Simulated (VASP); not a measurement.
# CsSnH3 (Pm-3m) in VASP: single point with LDA

Aim: the single point of CsSnH3 with LDA.

Everything below comes from runs of VASP 6.6.1. Logs are shortened: lines on timing, memory, paths and dates and some standing lists are left out, and cuts for length are marked.

### 1 The cell of the first run

It takes space group Pm-3m (No. 221, cubic). The conventional cell has a = 4.520 Å, b = 4.520 Å, c = 4.520 Å, α = 90.00°, β = 90.00°, γ = 90.00°. Cs (site symmetry m-3m) has 12 H at 3.20 Å and 8 Sn at 3.91 Å within 4.2 Å. Sn (site symmetry m-3m) has 6 H at 2.26 Å within 3.0 Å. Within 3.0 Å of H (site symmetry 4/mmm) lie 2 Sn at 2.26 Å.

### 2 Single point, LDA

File INCAR:

```
PREC = Accurate ; ENCUT = 520
EDIFF = 1E-6 ; ISMEAR = 0
SIGMA = 0.1 ; LREAL = False
LASPH = True ; NELM = 60
ALGO = Normal ; ISIF = 2
LWAVE = False ; LCHARG = False
GGA = CA ; NBANDS = 21
```

File KPOINTS:

```
Automatic mesh
0
Gamma
  4 4 4
```

File POSCAR:

```
CsSnH3
1.0
    4.5202000000      0.0000000000      0.0000000000
    0.0000000000      4.5202000000      0.0000000000
    0.0000000000      0.0000000000      4.5202000000
Cs Sn H
1 1 3
Direct
    0.0000000000      0.0000000000      0.0000000000
    0.5000000000      0.5000000000      0.5000000000
    0.5000000000      0.5000000000      0.0000000000
    0.5000000000      0.0000000000      0.5000000000
    0.0000000000      0.5000000000      0.5000000000
```

Potentials or basis: VASP PAW LDA potentials, release 64 (Cs_sv, Sn_d, H).

The run is started by

```console
cat potpaw_LDA.64/Cs_sv/POTCAR potpaw_LDA.64/Sn_d/POTCAR potpaw_LDA.64/H/POTCAR > POTCAR
mpirun -np 1 vasp_std > vasp.out
```

OUTCAR:

```text
PREC = Accurate
   ENCUT = 520
   EDIFF = 1E-6
   ISMEAR = 0
   LREAL = False
   LASPH = True
   NELM = 60
   ISIF = 2
   GGA = CA

 ion  position               nearest neighbor table
   1  0.000  0.000  0.000-
   2  0.500  0.500  0.500-   3 2.26   4 2.26   5 2.26   3 2.26   4 2.26   5 2.26
   3  0.500  0.500  0.000-   2 2.26   2 2.26
   4  0.500  0.000  0.500-   2 2.26   2 2.26
   5  0.000  0.500  0.500-   2 2.26   2 2.26

  LATTYP: Found a simple cubic cell.
 ALAT       =     4.5202000000

  Lattice vectors:

 A1 = (   4.5202000000,   0.0000000000,   0.0000000000)
 A2 = (   0.0000000000,   4.5202000000,   0.0000000000)
 A3 = (   0.0000000000,   0.0000000000,   4.5202000000)

Analysis of symmetry for initial positions (statically):
=====================================================================
 Subroutine PRICEL returns:
 Original cell was already a primitive cell.

 Routine SETGRP: Setting up the symmetry group for a
 simple cubic supercell.

 Subroutine GETGRP returns: Found 48 space group operations
 (whereof 48 operations were pure point group operations)
 out of a pool of 48 trial point group operations.

The static configuration has the point symmetry O_h .

Analysis of symmetry for dynamics (positions and initial velocities):
=====================================================================
 Subroutine PRICEL returns:
 Original cell was already a primitive cell.

 Routine SETGRP: Setting up the symmetry group for a
 simple cubic supercell.

 Subroutine GETGRP returns: Found 48 space group operations
 (whereof 48 operations were pure point group operations)
 out of a pool of 48 trial point group operations.

The dynamic configuration has the point symmetry O_h .

 Subroutine INISYM returns: Found 48 space group operations
 (whereof 48 operations are pure point group operations),
 and found     1 'primitive' translations

----------------------------------------------------------------------------------------

                                     Primitive cell

  volume of cell :      92.3577

  direct lattice vectors                    reciprocal lattice vectors
     4.520200000  0.000000000  0.000000000     0.221229149  0.000000000  0.000000000
     0.000000000  4.520200000  0.000000000     0.000000000  0.221229149  0.000000000
     0.000000000  0.000000000  4.520200000     0.000000000  0.000000000  0.221229149

  length of vectors
     4.520200000  4.520200000  4.520200000     0.221229149  0.221229149  0.221229149

  position of ions in fractional coordinates (direct lattice)
     0.000000000  0.000000000  0.000000000
     0.500000000  0.500000000  0.500000000
     0.500000000  0.500000000  0.000000000
     0.500000000  0.000000000  0.500000000
     0.000000000  0.500000000  0.500000000

  ion indices of the primitive-cell ions
   primitive index   ion index
                 1           1
                 2           2
                 3           3
                 4           4
                 5           5

----------------------------------------------------------------------------------------

 KPOINTS: Automatic mesh

Automatic generation of k-mesh.
 Grid dimensions read from file:
 generate k-points for:    4    4    4

 Generating k-lattice:

  Cartesian coordinates                     Fractional coordinates (reciprocal lattice)
     0.055307287  0.000000000  0.000000000     0.250000000  0.000000000  0.000000000
     0.000000000  0.055307287  0.000000000     0.000000000  0.250000000  0.000000000
     0.000000000  0.000000000  0.055307287     0.000000000  0.000000000  0.250000000

  Length of vectors
     0.055307287  0.055307287  0.055307287

  Shift w.r.t. Gamma in fractional coordinates (k-lattice)
     0.000000000  0.000000000  0.000000000

 Subroutine IBZKPT returns following result:
 ===========================================

 Found     10 irreducible k-points:

 Following reciprocal coordinates:
            Coordinates               Weight
  0.000000  0.000000  0.000000      1.000000
  0.250000  0.000000  0.000000      6.000000
  0.500000  0.000000  0.000000      3.000000
  0.250000  0.250000  0.000000     12.000000
  0.500000  0.250000  0.000000     12.000000
  0.500000  0.500000  0.000000      3.000000
  0.250000  0.250000  0.250000      8.000000
  0.500000  0.250000  0.250000     12.000000
  0.500000  0.500000  0.250000      6.000000
  0.500000  0.500000  0.500000      1.000000
   k-points           NKPTS =     10   k-points in BZ     NKDIM =     10   number of bands    NBANDS=     21
   number of dos      NEDOS =    301   number of ions     NIONS =      5
   total plane-waves  NPLWV =  46656
   dimension x,y,z NGX =    36 NGY =   36 NGZ =   36
   dimension x,y,z NGXF=    72 NGYF=   72 NGZF=   72
   ions per type =               1   1   3
   NGX,Y,Z   is equivalent  to a cutoff of  13.24, 13.24, 13.24 a.u.
   NGXF,Y,Z  is equivalent  to a cutoff of  26.48, 26.48, 26.48 a.u.
 SYSTEM =  unknown system
   PREC   = accura    normal or accurate (medium, high low for compatibility)
   ISTART =      0    job   : 0-new  1-cont  2-samecut
   ICHARG =      2    charge: 1-file 2-atom 10-const
   ISPIN  =      1    spin polarized calculation?
   LNONCOLLINEAR =      F non collinear calculations
   LSORBIT =      F    spin-orbit coupling
   LASPH  =      T    aspherical Exc in radial PAW
   ENCUT  =  520.0 eV  38.22 Ry    6.18 a.u.   8.40  8.40  8.40*2*pi/ulx,y,z
   NELM   =     60;   NELMIN=  2; NELMDL= -5     # of ELM steps
   EDIFF  = 0.1E-05   stopping-criterion for ELM
   LREAL  =      F    real-space projection
   EDIFFG = 0.1E-04   stopping-criterion for IOM
   NSW    =      0    number of steps for IOM
   IBRION =     -1    ionic relax: 0-MD 1-quasi-New 2-CG
   NFREE  =      0    steps in history (QN), initial steepest desc. (CG)
   ISIF   =      2    stress and relaxation
   ISYM   =      2    0-nonsym 1-usesym 2-fastsym
   POTIM  = 0.5000    time-step for ionic-motion
   TEBEG  =    0.0;   TEEND  =   0.0 temperature during run
   PSTRESS=    0.0 pullay stress
   NELECT =      26.0000    total number of electrons
   NUPDOWN=      -1.0000    fix difference up-down
   EMIN   =  10.00;   EMAX   =-10.00  energy-range for DOS
   EFERMI =   0.00;   METHOD = LEGACY
   ISMEAR =     0;   SIGMA  =   0.10  broadening in eV -4-tet -1-fermi 0-gaus
   EFERMI_NEDOS =   21; number of points for ismear=-14 and -15
   IALGO  =     38    algorithm
   IMIX   =      4    mixing-type and parameters
     AMIX     =   0.40;   BMIX     =  1.00
     AMIX_MAG =   1.60;   BMIX_MAG =  1.00
  volume/ion in A,a.u.               =      18.47       124.65
  Fermi-wavevector in a.u.,A,eV,Ry     =   1.072939  2.027560 15.662996  1.151198
  Thomas-Fermi vector in A             =   2.208724
   LORBIT       =      0    0 simple, 1 ext, 2 COOP (PROOUT), +10 PAW based schemes
   GGA     = CA    functional components
   LHFCALC =     F    Hartree Fock is set to
   AEXX    =    0.0000 exact exchange contribution
   IVDW    =     0    specifies the selected vdW correction
   LEPSILON=     F    determine dielectric tensor
   LRPA    =     F    only Hartree local field effects (RPA)
 non-spin polarized calculation
 Gauss-broadening in eV      SIGMA  =   0.10
  energy-cutoff  :      520.00
  volume of cell :       92.36
 maximum number of plane-waves:      2517
 NGX is ok and might be reduce to    36
   NGX = 17   NGY = 17   NGZ = 17

 number of electron      26.0000008 magnetization

 Free energy of the ion-electron system (eV)
  ---------------------------------------------------
  ext. energy  EPLUGINS =         0.00000000
  ---------------------------------------------------
  free energy    TOTEN  =       -15.57423507 eV

  energy without entropy =      -15.56187457  energy(sigma->0) =      -15.56805482

 E-fermi :   3.5855     XC(G=0):  -8.9955

 val. band max:        3.4054104968   @ k =   0.5000   0.0000   0.0000
 cond. band min:       3.6265259566   @ k =   0.2500   0.0000   0.0000
 fundamental gap:      0.2211154599
 Fermi energy:         3.5855418987

 k-point     1 :       0.0000    0.0000    0.0000
  band No.  band energies     occupation
      1     -18.9569      2.00000
      2     -18.1294      2.00000
      3     -18.1294      2.00000
      4     -18.1147      2.00000
      5     -18.1147      2.00000
      6     -18.1147      2.00000
[... 13 lines left out ...]
     20       9.0316      0.00000
     21       9.0316      0.00000

 k-point     2 :       0.2500    0.0000    0.0000
  band No.  band energies     occupation
      1     -18.9406      2.00000
      2     -18.1293      2.00000
      3     -18.1214      2.00000
      4     -18.1159      2.00000
      5     -18.1159      2.00000
      6     -18.1146      2.00000
[... 13 lines left out ...]
     20       8.9115      0.00000
     21       9.2385      0.00000

 k-point     3 :       0.5000    0.0000    0.0000
  band No.  band energies     occupation
      1     -18.9242      2.00000
      2     -18.1292      2.00000
      3     -18.1170      2.00000
      4     -18.1170      2.00000
      5     -18.1145      2.00000
      6     -18.1134      2.00000
[... 13 lines left out ...]
     20       9.6992      0.00000
     21       9.7004      0.00000
[... 121 lines left out ...]
 k-point     9 :       0.5000    0.5000    0.2500
  band No.  band energies     occupation
      1     -18.8847      2.00000
      2     -18.1180      2.00000
      3     -18.1180      2.00000
      4     -18.1155      2.00000
      5     -18.1130      2.00000
      6     -18.1049      2.00000
[... 13 lines left out ...]
     20      10.0913      0.00000
     21      11.0052      0.00000

 k-point    10 :       0.5000    0.5000    0.5000
  band No.  band energies     occupation
      1     -18.8681      2.00000
      2     -18.1193      2.00000
      3     -18.1193      2.00000
      4     -18.1193      2.00000
      5     -18.1048      2.00000
      6     -18.1048      2.00000
[... 13 lines left out ...]
     20      11.1920      0.00000
     21      11.2069      0.00000

------------------------ aborting loop because EDIFF is reached ----------------------------------------

  FORCE on cell =-STRESS in cart. coord.  units (eV):
  Direction    XX          YY          ZZ          XY          YZ          ZX
  --------------------------------------------------------------------------------------
  -------------------------------------------------------------------------------------
  Total       -1.7170129     -1.7170129     -1.7170129      0.0000000      0.0000000      0.0000000
  in kB      -29.7859314    -29.7859314    -29.7859314      0.0000000      0.0000000      0.0000000
  external PRESSURE =     -29.7859314 kB  Pullay stress =       0.0000000 kB

 VOLUME and BASIS-vectors are now :
 -----------------------------------------------------------------------------
  energy-cutoff  :      520.00
  volume of cell :       92.36
      direct lattice vectors                 reciprocal lattice vectors
     4.520200000  0.000000000  0.000000000     0.221229149  0.000000000  0.000000000
     0.000000000  4.520200000  0.000000000     0.000000000  0.221229149  0.000000000
     0.000000000  0.000000000  4.520200000     0.000000000  0.000000000  0.221229149

 POSITION                                       TOTAL-FORCE (eV/Angst)
 -----------------------------------------------------------------------------------
      0.00000      0.00000      0.00000         0.000000      0.000000      0.000000
      2.26010      2.26010      2.26010         0.000000      0.000000      0.000000
      2.26010      2.26010      0.00000         0.000000      0.000000      0.000000
      2.26010      0.00000      2.26010         0.000000      0.000000      0.000000
      0.00000      2.26010      2.26010         0.000000      0.000000      0.000000
 -----------------------------------------------------------------------------------
    total drift:                                0.000000      0.000000      0.000000

  FREE ENERGIE OF THE ION-ELECTRON SYSTEM (eV)
  ---------------------------------------------------
  free  energy   TOTEN  =       -15.5742350654 eV

  energy  without entropy=      -15.5618745669  energy(sigma->0) =      -15.56805482
```

Run time: 13 s. Hardware: 1 thread of Intel Xeon Platinum 8559C (Emerald Rapids), shared host; peak memory 0.17 GiB.

What came out:

```
Free energy            : -15.5742 eV
Pressure               : -3.0 GPa
Band gap on the k mesh : zero (band 13 reaches 3.84 eV, above the bottom of band 14 at 3.41 eV)
```

Caveat: spin-orbit coupling is left out, which moves the levels of the heavy elements.
